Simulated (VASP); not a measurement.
# NdN (Fm-3m) in VASP: single point with LDA+U

Aim: the single point of NdN with LDA+U.

Everything below comes from runs of VASP 6.6.1. Logs are shortened: lines on timing, memory, paths and dates and some standing lists are left out, and cuts for length are marked.

## 1. The cell of the first run

The structure is cubic, space group Fm-3m (No. 225). Conventional cell: a = 5.132 Å, b = 5.132 Å, c = 5.132 Å, α = 90.00°, β = 90.00°, γ = 90.00°. Within 3.4 Å of Nd (site symmetry m-3m) lie 6 N at 2.57 Å. N (site symmetry m-3m) has 6 Nd at 2.57 Å within 3.4 Å.

## 2. Single point, LDA+U

The input, INCAR:

```
SYSTEM = NdN
  ALGO = Normal
  EDIFF = 1E-6
  ENCUT = 600
  GGA = CA
  GGA_COMPAT = .FALSE.
  ISIF = 2
  ISMEAR = 0
  LASPH = .TRUE.
  LCHARG = .FALSE.
  LDAU = .TRUE.
  LDAUJ = 0.5 0
  LDAUL = 3 -1
  LDAUPRINT = 1
  LDAUTYPE = 1
  LDAUU = 3 0
  LMAXMIX = 6
  LREAL = .FALSE.
  LWAVE = .FALSE.
  NBANDS = 16
  NELM = 200
  PREC = Accurate
  SIGMA = 0.05
```

The input, KPOINTS:

```
k-points
0
G
  6 6 6
  0 0 0
```

The input, POSCAR:

```
NdN
1.0
    0.0000000000      2.5660021500      2.5660021500
    2.5660021500      0.0000000000      2.5660021500
    2.5660021500      2.5660021500      0.0000000000
Nd N
1 1
Direct
    0.5000000000      0.5000000000      0.5000000000
    0.0000000000      0.0000000000      0.0000000000
```

Potentials or basis: VASP PAW PBE potentials, release 64 (Nd, N).

Command:

```console
cat potpaw_PBE.64/Nd/POTCAR potpaw_PBE.64/N/POTCAR > POTCAR
mpirun -np 1 vasp_std > vasp.out
```

OUTCAR:

```text
SYSTEM = NdN
   EDIFF = 1E-6
   ENCUT = 600
   GGA = CA
   ISIF = 2
   ISMEAR = 0
   LASPH = .TRUE.
   LREAL = .FALSE.
   NELM = 200
   PREC = Accurate

 ion  position               nearest neighbor table
   1  0.500  0.500  0.500-   2 2.57   2 2.57   2 2.57   2 2.57   2 2.57   2 2.57
   2  0.000  0.000  0.000-   1 2.57   1 2.57   1 2.57   1 2.57   1 2.57   1 2.57

  LATTYP: Found a face centered cubic cell.
 ALAT       =     5.1320043000

  Lattice vectors:

 A1 = (   0.0000000000,   2.5660021500,   2.5660021500)
 A2 = (   2.5660021500,   0.0000000000,   2.5660021500)
 A3 = (   2.5660021500,   2.5660021500,   0.0000000000)

Analysis of symmetry for initial positions (statically):
=====================================================================
 Subroutine PRICEL returns:
 Original cell was already a primitive cell.

 Routine SETGRP: Setting up the symmetry group for a
 face centered cubic supercell.

 Subroutine GETGRP returns: Found 48 space group operations
 (whereof 48 operations were pure point group operations)
 out of a pool of 48 trial point group operations.

The static configuration has the point symmetry O_h .

Analysis of symmetry for dynamics (positions and initial velocities):
=====================================================================
 Subroutine PRICEL returns:
 Original cell was already a primitive cell.

 Routine SETGRP: Setting up the symmetry group for a
 face centered cubic supercell.

 Subroutine GETGRP returns: Found 48 space group operations
 (whereof 48 operations were pure point group operations)
 out of a pool of 48 trial point group operations.

The dynamic configuration has the point symmetry O_h .
[... 163 lines left out ...]
  o =  0.0336  v =  0.0000 -0.0000 -0.0000 -0.0003  0.6124  0.0000 -0.7906  0.0000  0.0000  0.0000  0.0000  0.0000  0.0000  0.0000      0.0000  0.0000  0.0000  0.0000  0.0000  0.0000  0.0000  0.0000  0.0000  0.0000  0.0000  0.0000  0.0000  0.0000
  o =  0.0336  v =  0.0000  0.0000  0.0000  0.0000  0.0000  0.0000  0.0000  0.0000 -0.0000 -0.0000 -0.0003  0.6124  0.0000 -0.7906      0.0000  0.0000  0.0000  0.0000  0.0000  0.0000  0.0000  0.0000  0.0000  0.0000  0.0000  0.0000  0.0000  0.0000
  o =  0.0336  v =  0.0000  0.0000  0.0000  0.0000  0.0000  0.0000  0.0000 -0.7906  0.0000 -0.6124 -0.0000 -0.0000 -0.0000  0.0000      0.0000  0.0000  0.0000  0.0000  0.0000  0.0000  0.0000  0.0000  0.0000  0.0000  0.0000  0.0000  0.0000  0.0000
  o =  0.0336  v = -0.7906  0.0000 -0.6124 -0.0000 -0.0000 -0.0000  0.0000  0.0000  0.0000  0.0000  0.0000  0.0000  0.0000  0.0000      0.0000  0.0000  0.0000  0.0000  0.0000  0.0000  0.0000  0.0000  0.0000  0.0000  0.0000  0.0000  0.0000  0.0000
  o =  0.4613  v =  0.0000  0.0000  0.0000  0.0000  0.0000  0.0000  0.0000  0.0000 -0.0000 -0.0000  0.0000  0.7905  0.0073  0.6124      0.0000  0.0000  0.0000  0.0000  0.0000  0.0000  0.0000  0.0000  0.0000  0.0000  0.0000  0.0000  0.0000  0.0000
  o =  0.4613  v =  0.0000 -0.0000 -0.0000  0.0000  0.7905  0.0073  0.6124  0.0000  0.0000  0.0000  0.0000  0.0000  0.0000  0.0000      0.0000  0.0000  0.0000  0.0000  0.0000  0.0000  0.0000  0.0000  0.0000  0.0000  0.0000  0.0000  0.0000  0.0000
  o =  0.4613  v =  0.6124  0.0000 -0.7906 -0.0000 -0.0000 -0.0000  0.0000  0.0000  0.0000  0.0000  0.0000  0.0000  0.0000  0.0000      0.0000  0.0000  0.0000  0.0000  0.0000  0.0000  0.0000  0.0000  0.0000  0.0000  0.0000  0.0000  0.0000  0.0000
  o =  0.4613  v =  0.0000  0.0000  0.0000  0.0000  0.0000  0.0000  0.0000  0.6124  0.0000 -0.7906 -0.0000 -0.0000 -0.0000  0.0000      0.0000  0.0000  0.0000  0.0000  0.0000  0.0000  0.0000  0.0000  0.0000  0.0000  0.0000  0.0000  0.0000  0.0000
  o =  0.4613  v =  0.0000  0.0000  0.0000  0.0000  0.0000  0.0000  0.0000  0.0000 -0.0000 -0.0000  0.0000 -0.0058  1.0000 -0.0045      0.0000  0.0000  0.0000  0.0000  0.0000  0.0000  0.0000  0.0000  0.0000  0.0000  0.0000  0.0000  0.0000  0.0000
  o =  0.4613  v =  0.0000 -0.0000 -0.0000  0.0000 -0.0058  1.0000 -0.0045  0.0000  0.0000  0.0000  0.0000  0.0000  0.0000  0.0000      0.0000  0.0000  0.0000  0.0000  0.0000  0.0000  0.0000  0.0000  0.0000  0.0000  0.0000  0.0000  0.0000  0.0000

 number of electron      19.0000005 magnetization

 Free energy of the ion-electron system (eV)
  ---------------------------------------------------
  ext. energy  EPLUGINS =         0.00000000
  ---------------------------------------------------
  free energy    TOTEN  =       -15.31057852 eV

  energy without entropy =      -15.28800896  energy(sigma->0) =      -15.29929374

 E-fermi :   5.2265     XC(G=0): -11.6397

 val. band max:        5.2262847719   @ k =   0.3333   0.3333   0.0000
 cond. band min:       5.2326684701   @ k =   0.3333   0.1667   0.0000
 fundamental gap:      0.0063836981
 Fermi energy:         5.2265123586

 k-point     1 :       0.0000    0.0000    0.0000
  band No.  band energies     occupation
      1     -31.2317      2.00000
      2     -11.8706      2.00000
      3     -11.8706      2.00000
      4     -11.8706      2.00000
      5      -7.4327      2.00000
      6       3.9457      2.00000
[... 281 lines left out ...]
      3     -12.5527      2.00000
      4     -12.5166      2.00000
      5      -6.8779      2.00000
      6       2.8973      2.00000
[... 8 lines left out ...]
     15       6.8262      0.00000
     16       7.5662      0.00000

------------------------ aborting loop because EDIFF is reached ----------------------------------------

  FORCE on cell =-STRESS in cart. coord.  units (eV):
  Direction    XX          YY          ZZ          XY          YZ          ZX
  --------------------------------------------------------------------------------------
  -------------------------------------------------------------------------------------
  Total       -3.5114625     -3.5114625     -3.5114625      0.0000000      0.0000000     -0.0000000
  in kB     -166.4936106   -166.4936106   -166.4936106      0.0000000      0.0000000     -0.0000000
  external PRESSURE =    -166.4936106 kB  Pullay stress =       0.0000000 kB

 VOLUME and BASIS-vectors are now :
 -----------------------------------------------------------------------------
  energy-cutoff  :      600.00
  volume of cell :       33.79
      direct lattice vectors                 reciprocal lattice vectors
     0.000000000  2.566002150  2.566002150    -0.194855643  0.194855643  0.194855643
     2.566002150  0.000000000  2.566002150     0.194855643 -0.194855643  0.194855643
     2.566002150  2.566002150  0.000000000     0.194855643  0.194855643 -0.194855643

 POSITION                                       TOTAL-FORCE (eV/Angst)
 -----------------------------------------------------------------------------------
      2.56600      2.56600      2.56600         0.000000     -0.000000     -0.000000
      0.00000      0.00000      0.00000        -0.000000      0.000000      0.000000
 -----------------------------------------------------------------------------------
    total drift:                               -0.000000     -0.000000      0.000000

  FREE ENERGIE OF THE ION-ELECTRON SYSTEM (eV)
  ---------------------------------------------------
  free  energy   TOTEN  =       -15.3105785179 eV

  energy  without entropy=      -15.2880089566  energy(sigma->0) =      -15.29929374
```

stdout:

```text
POSCAR found type information on POSCAR NdN
 POSCAR found :  2 types and       2 ions
 scaLAPACK will be used
 -----------------------------------------------------------------------------
|                                                                             |
|                                                                             |
|     You enforced a specific xc type in the INCAR file but a different       |
|     I HOPE YOU KNOW WHAT YOU ARE DOING!                                     |
|                                                                             |
 -----------------------------------------------------------------------------

 LDA part: xc-table for (Slater(with rela. corr.)+CA(PZ))
 , standard interpolation
 POSCAR, INCAR and KPOINTS ok, starting setup
 FFT: planning ... GRIDC
 FFT: planning ... GRID_SOFT
 FFT: planning ... GRID
 WAVECAR not read
 entering main loop
```

It took 27 s on 1 thread of AMD EPYC 7R13 (Zen 3), shared host; peak memory 0.13 GiB.

What came out:

| Property | Result |
| --- | --- |
| Free energy | -15.3106 eV |
| Pressure | -16.6 GPa |
| Band gap on the k mesh | zero (an odd number of electrons rules out a gap without spin polarisation) |

Levels at points of the mesh, in eV from the Fermi level:
```csv
k point,band 8,band 9,band 10,band 11,band 12,band 13
"(0.00, 0.00, 0.00)",-1.28,0.20,0.20,0.20,1.11,2.01
"(0.50, 0.00, 0.00)",-2.75,-0.07,-0.07,0.21,0.94,1.12
"(0.50, 0.50, 0.00)",-1.00,-0.48,-0.05,0.35,0.35,1.01
```

Eigenvalues of the final occupation matrices:
```tsv
site	spin	trace	eigenvalues
site 1 f	1	1.49	0.00 0.03 0.03 0.03 0.46 0.46 0.46
site 1 f	2	1.49	0.00 0.03 0.03 0.03 0.46 0.46 0.46
```

Caveat: the cell stands under tension; the PAW data sets were made with another functional, which shifts forces and pressure a little; spin-orbit coupling is left out, which moves the levels of the heavy elements; the run has no spin polarisation; U without spin polarisation on a metal has little footing. Spin polarisation is off, so any magnetic state and its effect on volume and gap are missing.
